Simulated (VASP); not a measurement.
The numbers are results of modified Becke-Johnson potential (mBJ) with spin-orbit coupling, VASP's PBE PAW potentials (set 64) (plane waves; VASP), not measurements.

VASP ran on this input.

**POSCAR**
```
In4As3Sb
12.6077950
  0.5000000172   0.0000000000   0.0000000000
  0.0000000000   0.5000000172   0.0000000000
  0.0000000000   0.0000000000   0.5000000172
In Sb As
4 1 3
Cart
  0.4960659918   0.4960659918   0.4960659918
  0.2539340340   0.2539340340   0.4960659918
  0.2539340340   0.4960659918   0.2539340340
  0.4960659918   0.2539340340   0.2539340340
  0.1250000043   0.1250000043   0.1250000043
  0.3750000129   0.3750000129   0.1250000043
  0.3750000129   0.1250000043   0.3750000129
  0.1250000043   0.3750000129   0.3750000129
```

KPOINTS:
```
Automatic mesh
0
Gamma
  4 4 4
```

### INCAR
```
SYSTEM = In4As3Sb
PREC = Accurate
ENCUT = 400
EDIFF = 1E-6
NELM = 200
ALGO = Normal
LREAL = .FALSE.
LASPH = .TRUE.
ISMEAR = 0
SIGMA = 0.05
METAGGA = MBJ
LMIXTAU = .TRUE.
LMAXMIX = 4
LWAVE = .FALSE.
LCHARG = .FALSE.
ISIF = 0
LSORBIT = .TRUE.
MAGMOM = 0 0 0 0 0 0 0 0 0 0 0 0 0 0 0 0 0 0 0 0 0 0 0 0
GGA_COMPAT = .FALSE.
```

POTCAR, in this order: In_d Sb As (PBE.64 set). Program: vasp_ncl. Read from the step before: WAVECAR.

Output

**OSZICAR**
```
       N       E                     dE             d eps       ncg     rms          rms(c)
DAV:   1     0.177950544149E+04    0.17795E+04   -0.32593E+00  2534   0.145E+01    0.249E+00
DAV:   2     0.177909301952E+04   -0.41242E+00   -0.46869E+00  1892   0.151E+01    0.542E+00
DAV:   3     0.177880319203E+04   -0.28983E+00   -0.13447E-01  2420   0.211E+00    0.652E+00
DAV:   4     0.177922446685E+04    0.42127E+00   -0.23564E-02  2466   0.165E+00    0.579E+00
DAV:   5     0.178094360615E+04    0.17191E+01   -0.12000E-01  2516   0.420E+00    0.299E+00
DAV:   6     0.178104579691E+04    0.10219E+00   -0.26859E-02  1996   0.129E+00    0.281E+00
DAV:   7     0.178153759840E+04    0.49180E+00   -0.13277E-02  2012   0.656E-01    0.182E+00
DAV:   8     0.178167782624E+04    0.14023E+00   -0.84158E-03  2006   0.434E-01    0.120E+00
DAV:   9     0.178178129950E+04    0.10347E+00   -0.36117E-03  2272   0.275E-01    0.616E-01
DAV:  10     0.178181516886E+04    0.33869E-01   -0.27113E-03  2224   0.334E-01    0.199E-01
DAV:  11     0.178176857778E+04   -0.46591E-01   -0.53981E-04  2122   0.102E-01    0.746E-02
DAV:  12     0.178176524979E+04   -0.33280E-02   -0.18053E-04  2074   0.543E-02    0.106E-01
DAV:  13     0.178176716417E+04    0.19144E-02   -0.32622E-05  2610   0.300E-02    0.128E-01
DAV:  14     0.178175596404E+04   -0.11200E-01   -0.12056E-05  1560   0.153E-02    0.116E-01
DAV:  15     0.178175632627E+04    0.36223E-03   -0.23914E-06  1684   0.113E-02    0.107E-01
DAV:  16     0.178175505889E+04   -0.12674E-02   -0.13118E-05  2000   0.274E-02    0.560E-02
DAV:  17     0.178174802119E+04   -0.70377E-02   -0.91587E-06  2116   0.220E-02    0.581E-02
DAV:  18     0.178174628560E+04   -0.17356E-02   -0.11846E-06  1320   0.700E-03    0.354E-02
DAV:  19     0.178174660831E+04    0.32271E-03   -0.95354E-07  1378   0.730E-03    0.359E-03
DAV:  20     0.178174614552E+04   -0.46280E-03   -0.20935E-07  1120   0.286E-03    0.630E-03
DAV:  21     0.178174542458E+04   -0.72094E-03   -0.24317E-07  1112   0.375E-03    0.274E-03
DAV:  22     0.178174519155E+04   -0.23303E-03   -0.75763E-08  1090   0.159E-03    0.205E-03
DAV:  23     0.178174486202E+04   -0.32953E-03   -0.37871E-08  1078   0.134E-03    0.117E-03
DAV:  24     0.178174472457E+04   -0.13745E-03   -0.11737E-08  1054   0.746E-04    0.612E-04
DAV:  25     0.178174469633E+04   -0.28239E-04   -0.54185E-09  1042   0.599E-04    0.615E-04
DAV:  26     0.178174470723E+04    0.10893E-04   -0.35892E-09  1036   0.382E-04    0.631E-04
DAV:  27     0.178174458983E+04   -0.11739E-03   -0.63976E-09  1036   0.755E-04    0.572E-04
DAV:  28     0.178174443975E+04   -0.15008E-03   -0.32120E-09  1036   0.368E-04    0.420E-04
DAV:  29     0.178174435571E+04   -0.84036E-04   -0.19792E-09  1036   0.272E-04    0.357E-04
DAV:  30     0.178174436890E+04    0.13190E-04   -0.12098E-09  1036   0.234E-04    0.257E-04
DAV:  31     0.178174434995E+04   -0.18950E-04   -0.84832E-10  1024   0.199E-04    0.234E-04
DAV:  32     0.178174432592E+04   -0.24037E-04   -0.65431E-10  1018   0.155E-04    0.161E-04
DAV:  33     0.178174435725E+04    0.31330E-04   -0.54494E-10  1018   0.159E-04    0.127E-04
DAV:  34     0.178174436666E+04    0.94158E-05   -0.41078E-10  1018   0.198E-04    0.100E-04
DAV:  35     0.178174437107E+04    0.44072E-05   -0.33917E-10  1018   0.133E-04    0.101E-04
DAV:  36     0.178174438964E+04    0.18574E-04   -0.23266E-10  1018   0.132E-04    0.562E-05
DAV:  37     0.178174440625E+04    0.16605E-04   -0.23075E-10  1018   0.139E-04    0.279E-05
DAV:  38     0.178174440949E+04    0.32446E-05   -0.12318E-10  1018   0.743E-05    0.232E-05
DAV:  39     0.178174441036E+04    0.86349E-06   -0.77098E-11  1018   0.600E-05
   1 F= 0.17817444E+04 E0= 0.17817450E+04  d E =-.119372E-02  mag=     0.0000    -0.0000     0.0000
```

### OUTCAR
```
------------------------ aborting loop because EDIFF is reached ----------------------------------------
  volume of cell :      250.51
      direct lattice vectors                 reciprocal lattice vectors
     6.303897717  0.000000000  0.000000000     0.158632015  0.000000000  0.000000000
     0.000000000  6.303897717  0.000000000     0.000000000  0.158632015  0.000000000
     0.000000000  0.000000000  6.303897717     0.000000000  0.000000000  0.158632015
 POSITION                                       TOTAL-FORCE (eV/Angst)
 -----------------------------------------------------------------------------------
      6.25430      6.25430      6.25430         0.257749      0.257749      0.257749
      3.20155      3.20155      6.25430        -0.257749     -0.257749      0.257749
      3.20155      6.25430      3.20155        -0.257749      0.257749     -0.257749
      6.25430      3.20155      3.20155         0.257749     -0.257749     -0.257749
      1.57597      1.57597      1.57597        -0.000000      0.000000      0.000000
      4.72792      4.72792      1.57597        -0.000000      0.000000      0.000000
      4.72792      1.57597      4.72792        -0.000000      0.000000      0.000000
      1.57597      4.72792      4.72792        -0.000000      0.000000      0.000000
 -----------------------------------------------------------------------------------
    total drift:                                0.000000      0.000000      0.000000
  FREE ENERGIE OF THE ION-ELECTRON SYSTEM (eV)
  ---------------------------------------------------
  free  energy   TOTEN  =      1781.7444103577 eV

  energy  without entropy=     1781.7456040818  energy(sigma->0) =     1781.74500722

     CMBJ =    1.0000

     CMBJA=   -0.0120

     CMBJB=    1.0230

     CMBJE=    0.5000

    CMBJ =    1.2205

 Ion:    1  E_soc:     -0.0659035

 Ion:    2  E_soc:     -0.0659035

 Ion:    3  E_soc:     -0.0659035

 Ion:    4  E_soc:     -0.0659035

 Ion:    5  E_soc:     -0.1242797

 Ion:    6  E_soc:     -0.0245220

 Ion:    7  E_soc:     -0.0245220

 Ion:    8  E_soc:     -0.0245220
```
(Selected blocks of OUTCAR.)

### OUTCAR
```
 val. band max:        4.1494181775   @ k =   0.0000   0.0000   0.0000

 cond. band min:       5.1268935109   @ k =   0.5000   0.5000   0.5000


 Fermi energy:         4.1612941364

 k-point     1 :       0.0000    0.0000    0.0000
  band No.  band energies     occupation
      1     -11.2892      1.00000
      2     -11.2892      1.00000
      3     -11.2872      1.00000
      4     -11.2872      1.00000
      5     -11.2872      1.00000
      6     -11.2872      1.00000
      7     -11.2611      1.00000
      8     -11.2611      1.00000
      9     -11.2611      1.00000
     10     -11.2611      1.00000
     11     -11.2506      1.00000
     12     -11.2506      1.00000
     13     -11.2322      1.00000
     14     -11.2322      1.00000
     15     -11.2322      1.00000
     16     -11.2322      1.00000
     17     -10.4678      1.00000
     18     -10.4678      1.00000
     19     -10.4678      1.00000
     20     -10.4678      1.00000
     21     -10.4628      1.00000
     22     -10.4628      1.00000
     23     -10.4489      1.00000
     24     -10.4489      1.00000
     25     -10.3723      1.00000
     26     -10.3723      1.00000
     27     -10.3723      1.00000
     28     -10.3723      1.00000
     29     -10.3690      1.00000
     30     -10.3690      1.00000
     31     -10.3690      1.00000
     32     -10.3690      1.00000
     33     -10.3638      1.00000
     34     -10.3638      1.00000
     35     -10.3617      1.00000
     36     -10.3617      1.00000
     37     -10.3617      1.00000
     38     -10.3617      1.00000
     39     -10.3471      1.00000
     40     -10.3471      1.00000
     41      -7.0065      1.00000
     42      -7.0065      1.00000
     43      -5.6148      1.00000
     44      -5.6148      1.00000
     45      -5.6148      1.00000
     46      -5.6148      1.00000
     47      -4.4202      1.00000
     48      -4.4202      1.00000
     49      -1.2512      1.00000
     50      -1.2512      1.00000
     51      -1.2276      1.00000
...
```

mBJ is a potential without an energy functional, so only the levels count. The printed valence band maximum and conduction band minimum don't bound a gap here: on this mesh the run is metallic (gap 0), with partly filled levels near the Fermi energy.

The cell is a small ordered model of the zinc-blende InAs-InSb alloy. Its shape comes from a PBE relaxation.
